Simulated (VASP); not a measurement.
All values below come from rev-vdW-DF2, VASP's PBE PAW potentials (set 64) (plane waves; VASP).

The input files of a VASP run:

**KPOINTS**
```
k-points along high-symmetry lines
15
Line-mode
Reciprocal
  0.000000   0.000000   0.000000 ! GAMMA
  0.500000   0.000000   0.500000 ! X

  0.500000   0.000000   0.500000 ! X
  0.625000   0.250000   0.625000 ! U

  0.375000   0.375000   0.750000 ! K
  0.000000   0.000000   0.000000 ! GAMMA

  0.000000   0.000000   0.000000 ! GAMMA
  0.500000   0.500000   0.500000 ! L

  0.500000   0.500000   0.500000 ! L
  0.500000   0.250000   0.750000 ! W

  0.500000   0.250000   0.750000 ! W
  0.500000   0.000000   0.500000 ! X
```

### POSCAR
```
Sr
1
   -0.0000000000     2.9631197424     2.9631197424
    2.9631197424     0.0000000000     2.9631197424
    2.9631197424     2.9631197424     0.0000000000
Sr
1
Direct
  1.0000000000   0.0000000000   1.0000000000
```

### INCAR
```
EDIFF  =  1E-7
PARAM2  =  0.7114
NELM  =  100
LASPH  =  T   # aspherical one-centre terms
PARAM1  =  0.1234568
LREAL  =  F   # projection in real space or not
ENCUT  =  520   # plane-wave cut-off (eV)
ISMEAR  =  0   # Gaussian
ICHARG  =  11
LUSE_VDW  =  T
GGA  =  MK
LCHARG  =  F
AGGAC  =  0.0
SIGMA  =  0.05   # width (eV)
ALGO  =  Normal
SYSTEM  =  Sr
LMAXMIX  =  4   # l cut-off of mixed one-centre charges
LWAVE  =  F
LORBIT  =  11   # lm-projected
PREC  =  Accurate
ZAB_VDW  =  -1.8867
```

POTCAR, in this order: Sr_sv (PBE.64 set). Program: vasp_std. Read from the step before: CHGCAR.

Output

### OSZICAR
```
       N       E                     dE             d eps       ncg     rms          rms(c)
DAV:   1     0.400257920572E+02    0.40026E+02   -0.49702E+03  1628   0.963E+02
DAV:   2     0.169976688498E+01   -0.38326E+02   -0.37828E+02  1786   0.167E+02
DAV:   3     0.191699552988E+00   -0.15081E+01   -0.14957E+01  2509   0.275E+01
DAV:   4     0.141983591933E+00   -0.49716E-01   -0.49694E-01  2232   0.413E+00
DAV:   5     0.141141778477E+00   -0.84181E-03   -0.84166E-03  2611   0.378E-01
DAV:   6     0.141137650500E+00   -0.41280E-05   -0.41276E-05  2211   0.253E-02
DAV:   7     0.141137633362E+00   -0.17138E-07   -0.17010E-07  2533   0.164E-03
   1 F= 0.14113763E+00 E0= 0.14263453E+00  d E =-.299380E-02
```

File OUTCAR:
```
 val. band max:        1.7552933914   @ k =   0.5000   0.3571   0.6429

 cond. band min:       1.7720152992   @ k =   0.5000   0.3750   0.6250



 k-point     1 :       0.0000    0.0000    0.0000
  band No.  band energies     occupation
      1     -34.7906      2.00000
      2     -16.6688      2.00000
      3     -16.6688      2.00000
      4     -16.6688      2.00000
      5      -2.0279      2.00000
      6       4.0734      0.00000
      7       4.0734      0.00000
      8       4.0734      0.00000
      9       5.6146      0.00000

 k-point     2 :       0.0357    0.0000    0.0357
  band No.  band energies     occupation
      1     -34.7903      2.00000
      2     -16.6718      2.00000
      3     -16.6699      2.00000
      4     -16.6699      2.00000
      5      -1.9986      2.00000
      6       4.0277      0.00000
      7       4.0878      0.00000
      8       4.0878      0.00000
      9       5.5674      0.00000

 k-point     3 :       0.0714    0.0000    0.0714
  band No.  band energies     occupation
      1     -34.7894      2.00000
      2     -16.6808      2.00000
      3     -16.6731      2.00000
      4     -16.6731      2.00000
      5      -1.9116      2.00000
      6       3.8998      0.00000
      7       4.1312      0.00000
      8       4.1312      0.00000
      9       5.4076      0.00000

 k-point     4 :       0.1071    0.0000    0.1071
  band No.  band energies     occupation
      1     -34.7880      2.00000
      2     -16.6952      2.00000
      3     -16.6784      2.00000
      4     -16.6784      2.00000
      5      -1.7685      2.00000
      6       3.7118      0.00000
      7       4.2042      0.00000
      8       4.2042      0.00000
      9       5.1660      0.00000

 k-point     5 :       0.1429    0.0000    0.1429
  band No.  band energies     occupation
      1     -34.7860      2.00000
      2     -16.7140      2.00000
      3     -16.6853      2.00000
      4     -16.6853      2.00000
...
```

The density is held fixed in this step, so its total energy and stress have no physical meaning.

The crystal is Sr in the fcc structure, a metal. The band edges printed above are only those at the sampled k-points of the path, so the small distance between them is no real gap. It was relaxed first, which changed the volume by -7 %.
